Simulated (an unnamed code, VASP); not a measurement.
# SnO2: VASP beside the unnamed code, part 2 of 2

One calculation is typed for both programs; each brings its own data sets. How far apart do they land? Of the first pair: The structure shown is the start of the unnamed-code relaxation below; VASP solves that cell, so the two are compared at the walk's first step.

VASP 6.6.1 and the unnamed code.

So far: The starting structure; the unnamed code: relaxation, PBE; VASP: single point, PBE, start cell, pair 1.

### 3. VASP: single point, PBE, start cell, pair 1 (continued)

Level of this step: PBE; plane waves and PAW (Sn_d, O) (VASP).

Numbers of over 12 decimals in the logs are rounded to 6 here.

Parts of OUTCAR (step 3):

```text
ion  position               nearest neighbor table
   1  0.333  0.667  0.348-   2 2.12   3 2.12   3 2.17   2 2.17   3 2.23   2 2.23
   2  0.692  0.359  0.391-   1 2.12   1 2.17   1 2.23
   3  0.641  0.308  0.306-   1 2.12   1 2.17   1 2.23

  LATTYP: Found a hexagonal cell.
 ALAT       =     3.1019440000
 C/A-ratio  =     9.2522624522

 Subroutine GETGRP returns: Found  2 space group operations
 (whereof  1 operations were pure point group operations)

The static configuration has the point symmetry C_1 .
 The point group associated with its full space group is C_2 .

 Found     43 irreducible k-points:

   k-points           NKPTS =     43   k-points in BZ     NKDIM =     43   number of bands    NBANDS=     19

   dimension x,y,z NGX =    24 NGY =   24 NGZ =  216
   dimension x,y,z NGXF=    48 NGYF=   48 NGZF=  432

   ENCUT  =  520.0 eV  38.22 Ry    6.18 a.u.   5.77  5.77 53.36*2*pi/ulx,y,z

   NELECT =      26.0000    total number of electrons

 k-points in reciprocal lattice and weights: Automatic mesh
   0.00000000  0.00000000  0.00000000       0.007
   0.08333333  0.00000000  0.00000000       0.028
  -0.08333333  0.08333333  0.00000000       0.014
   0.16666667  0.00000000  0.00000000       0.028
  -0.16666667  0.16666667  0.00000000       0.014
   0.25000000 -0.00000000  0.00000000       0.028
  -0.25000000  0.25000000  0.00000000       0.014
   0.33333333  0.00000000  0.00000000       0.028
  -0.33333333  0.33333333  0.00000000       0.014
[...]
0.41666667  0.33333333  0.00000000       0.028
   0.33333333  0.33333333  0.00000000       0.014

 dipolmoment           0.000000      0.000000     -0.000003 electrons x Angstroem

 average (electrostatic) potential at core
       1-112.3867       2 -80.2973       3 -80.2973

 E-fermi :  -5.9261

 k-point     1 :       0.0000    0.0000    0.0000
  band No.  band energies     occupation
    ...
      9      -7.6431      2.00000
     10      -7.6327      2.00000
     11      -7.0789      2.00000
     12      -7.0708      2.00000
     13      -6.9043      2.00000
     14      -5.5904      0.00000
     15      -0.5756      0.00000
     16       1.8701      0.00000
     17       2.1052      0.00000
     18       2.2325      0.00000
    ...

 k-point     2 :       0.0833    0.0000    0.0000
  band No.  band energies     occupation
    ...
      9      -8.0333      2.00000
     10      -7.7302      2.00000
     11      -7.3350      2.00000
     12      -7.0849      2.00000
     13      -6.8706      2.00000
     14      -5.1784      0.00000
     15      -0.2402      0.00000
     16       1.9935      0.00000
     17       2.2473      0.00000
     18       2.3743      0.00000
    ...

 k-point     3 :      -0.0833    0.0833    0.0000
  band No.  band energies     occupation
    ...
      9      -8.0280      2.00000
     10      -7.7413      2.00000
     11      -7.3257      2.00000
     12      -7.0958      2.00000
     13      -6.8666      2.00000
     14      -5.1741      0.00000
     15      -0.2414      0.00000
     16       1.9930      0.00000
     17       2.2475      0.00000
     18       2.3741      0.00000
    ...

  Total        0.2691845      0.3752955      0.0802118      0.0918947     -0.0068848     -0.0039748
  in kB        1.8033499      2.5142203      0.5373638      0.6156309     -0.0461234     -0.0266286
  external PRESSURE =       1.6183114 kB  Pullay stress =       0.0000000 kB

  energy-cutoff  :      520.00
  volume of cell :      239.16
      direct lattice vectors                 reciprocal lattice vectors
     3.101944000  0.000000000  0.000000000     0.322378483  0.186125256  0.000000000
    -1.550972000  2.686363000  0.000000000     0.000000000  0.372250511  0.000000000
     0.000000000  0.000000000 28.700000000     0.000000000  0.000000000  0.034843206

 POSITION                                       TOTAL-FORCE (eV/Angst)
 -----------------------------------------------------------------------------------
     -0.00000      1.79091     10.00000         0.090866     -0.052461      0.000000
      1.59097      0.96474     11.23037        -0.046611      0.024191      0.056491
      1.51097      0.82617      8.76963        -0.044255      0.028271     -0.056491
 -----------------------------------------------------------------------------------
    total drift:                                0.000388      0.000703     -0.000006

  FREE ENERGIE OF THE ION-ELECTRON SYSTEM (eV)
  ---------------------------------------------------
  free  energy   TOTEN  =       -16.7288465037 eV

  energy  without entropy=      -16.7288465037  energy(sigma->0) =      -16.72884650

 vacuum level on the upper side and lower side of the slab         2.212         2.212

 total charge
# of ion       s       p       d       tot
------------------------------------------
    1        0.959   1.030  10.247  12.236
    2        1.593   3.342   0.000   4.935
    3        1.593   3.342   0.000   4.935
--------------------------------------------------
tot          4.144   7.714  10.247  22.105

[... 3 further parts left out ...]
```

The run ends at a pressure of 0.16 GPa, with forces up to 0.10 eV/Å.

### 4. Comparison

Known differences besides the potentials themselves: fixed occupations in the unnamed code, narrow Gaussian smearing in VASP; the unnamed code cuts the interaction across the vacuum, VASP repeats the sheet with a dipole correction (LDIPOL); the cutoff is 420 eV in the unnamed code and 520 eV in VASP. Total energies have different zeros and are not compared.

Forces (eV/Å; atoms numbered as in POSCAR):

| atom | unnamed code x, y, z | VASP x, y, z |
| --- | --- | --- |
| Sn1 | 0.089, -0.051, 0.000 | 0.091, -0.052, 0.000 |
| O2 | -0.040, 0.034, -0.012 | -0.047, 0.024, 0.056 |
| O3 | -0.049, 0.017, 0.012 | -0.044, 0.028, -0.056 |

The forces differ by 33 meV/Å r.m.s., which is 64.9 % of the r.m.s. force of 0.050 eV/Å (both taken over all components). Where the cell holds vacuum, a pressure given here is an average over it and none of the material.

### 5. The unnamed code: relaxation, PBE

This run makes the geometry at which the two programs are then compared.

The structure compared here is the end of the unnamed-code relaxation.

This is the run of step 2 again, met here at its other cell.

### 6. VASP: single point, PBE, relaxed cell, pair 2

The same cell, functional and mesh now go to VASP, with its own data sets.

INCAR

```
SYSTEM = SnO2
PREC = Accurate
ENCUT = 520
EDIFF = 1E-06
NELM = 120
ISMEAR = 0
SIGMA = 0.01
LREAL = .FALSE.
ALGO = Normal
GGA = PE
NBANDS = 19
LORBIT = 11
LWAVE = .FALSE.
LCHARG = .FALSE.
ISIF = 2
LDIPOL = .TRUE.
IDIPOL = 3
DIPOL = 0.5 0.5 0.348
LVHAR = .TRUE.
LASPH = .TRUE.
GGA_COMPAT = .FALSE.
EFERMI = MIDGAP
NELMDL = -8
KPAR = 2
```

POSCAR

```
SnO2
1.0
    3.2647536559      0.8705631229      0.0000000000
   -0.8784470480      3.2626411646      0.0000000000
    0.0000000000      0.0000000000     28.7000000000
Sn O
1 2
Direct
    0.3888989572      0.6111010428      0.3484320557
    0.8889045994      0.6111368899      0.3848155807
    0.3888631101      0.1110954006      0.3120485307
```

KPOINTS

```
Automatic mesh
0
Gamma
12 12 1
0 0 0
```

Potentials, in the order of the species: Sn_d and O (PBE family, release 64).

On the command line:

```bash
$ mpirun -np 2 vasp_std
```

What it wrote:

```text
[... set-up lines as in an earlier step ...]
 entering main loop
       N       E                     dE             d eps       ncg     rms          rms(c)
DAV:   1     0.227812175354E+03    0.22781E+03   -0.11135E+04  1946   0.105E+03
DAV:   2     0.208165064957E+02   -0.20700E+03   -0.19903E+03  2212   0.250E+02
DAV:   3    -0.196821475693E+02   -0.40499E+02   -0.40366E+02  2024   0.127E+02
DAV:   4    -0.210263434132E+02   -0.13442E+01   -0.13423E+01  2212   0.282E+01
[...]
DAV:  22    -0.173312736081E+02   -0.21201E-05   -0.37518E-08  1833   0.212E-03    0.302E-04
DAV:  23    -0.173312758374E+02   -0.22294E-05   -0.42260E-08  1658   0.127E-03    0.814E-05
DAV:  24    -0.173312762247E+02   -0.38721E-06   -0.40625E-09  1705   0.509E-04
   1 F= -.17331276E+02 E0= -.17331276E+02  d E =0.000000E+00
```

OUTCAR, selected parts (step 6):

```text
  Total        0.1614664      0.1632044      0.0680038      0.0015052     -0.0009666     -0.0005581
  in kB        0.7895493      0.7980480      0.3325296      0.0073601     -0.0047265     -0.0027288
  external PRESSURE =       0.6400423 kB  Pullay stress =       0.0000000 kB

 POSITION                                       TOTAL-FORCE (eV/Angst)
 -----------------------------------------------------------------------------------
      0.73284      2.33236     10.00000         0.000534     -0.000308      0.000000
      2.36520      2.76777     11.04421        -0.000515     -0.000276      0.060240
      1.17195      0.70099      8.95579        -0.000018      0.000584     -0.060240
 -----------------------------------------------------------------------------------
    total drift:                               -0.000410      0.000236      0.000073

  FREE ENERGIE OF THE ION-ELECTRON SYSTEM (eV)
  ---------------------------------------------------
  free  energy   TOTEN  =       -17.3312762247 eV

  energy  without entropy=      -17.3312762247  energy(sigma->0) =      -17.33127622

[... 1 part as in an earlier step ...]

[... 2 further parts left out ...]
[key lines of the parts left out:]
E-fermi :  -5.4106
```

The run ends at a pressure of 0.06 GPa, with forces up to 0.060 eV/Å.

### 7. Differences

Both answers:

| quantity | unnamed code | VASP | difference |
| --- | --- | --- | --- |
| gap on the k mesh (eV) | 2.070 | 2.048 | +0.022 |

Forces (eV/Å; atoms numbered as in POSCAR):

| atom | unnamed code x, y, z | VASP x, y, z |
| --- | --- | --- |
| Sn1 | 0.000, 0.000, 0.000 | 0.001, 0.000, 0.000 |
| O2 | -0.001, 0.000, 0.000 | -0.001, 0.000, 0.060 |
| O3 | 0.000, 0.001, 0.000 | 0.000, 0.001, -0.060 |

The forces differ by 28 meV/Å r.m.s., where the r.m.s. force is 0.000 eV/Å in the unnamed code and 0.028 eV/Å in VASP: the atoms lie near their places of rest in the unnamed code, so a percentage would say little (all taken over all components). A gap on the mesh is an upper bound, since the band edges may lie between its points. Where the cell holds vacuum, a pressure given here is an average over it and none of the material.

### 8. Results

| Quantity | Value |
| --- | --- |
| r.m.s. force difference (single point, PBE, start cell, pair 1) | 33 meV/Å |
| r.m.s. force difference (single point, PBE, relaxed cell, pair 2) | 28 meV/Å |

**Reading.** The r.m.s. force difference is 33 meV/Å (single point, PBE, start cell, pair 1), beyond the 12 meV/Å picked in this series as the mark of a large difference. What causes the difference of the single point, PBE, start cell, pair 1 pair stays open here. What causes the difference of the single point, PBE, relaxed cell, pair 2 pair stays open here. How closely two codes agree says nothing of how well the functional describes the real material.

[Lines on the potential files, build, host, timing and source positions are cut from VASP's logs without a mark.]

[Logs are printed without paths, hosts, clocks, repeated set-up lines and the standing remarks that a program may print on its own settings, such as how far it seeks lower states.]

[Hosts, paths, dates, database ids (printed as entryN), source tags and the programs' standing remarks are cut or masked in the printed files.]

[VASP runs that did not converge can be left out without a line of their own.]
